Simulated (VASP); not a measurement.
```xyz
2
Lattice="1.6237 -2.8535 0.0000 1.6237 2.8535 0.0000 0.0000 0.0000 5.1744" Properties=species:S:1:pos:R:3 pbc="T T T"
Sc     1.6237     0.9512     1.2936
Sc     1.6605    -0.9512     3.8808
```

These are PBE GGA, VASP's PBE PAW potentials (set 64) (plane waves; VASP 6.6.1) values and carry that method's errors. Settings: 400 eV cut-off, 12×12×7 Γ-centred mesh, first-order Methfessel-Paxton smearing of 0.10 eV, potentials Sc_sv.

Task: Give the force on each atom (eV/Å).

Result: 
```
atom      Fx      Fy     Fz
----  ------  ------  -----
Sc1    0.053  -0.024  0.000
Sc2   -0.053   0.024  0.000
```

Task: Give the stress tensor in GPa (positive for a compressed cell).

Result: 
```
 2.67  -0.19   0.00
-0.19   1.47   0.00
 0.00   0.00   0.44
```
The pressure is its mean diagonal, 1.53 GPa.

The compound is Sc in the hcp structure. The cell was not relaxed at this level, atoms are displaced from their ideal sites.
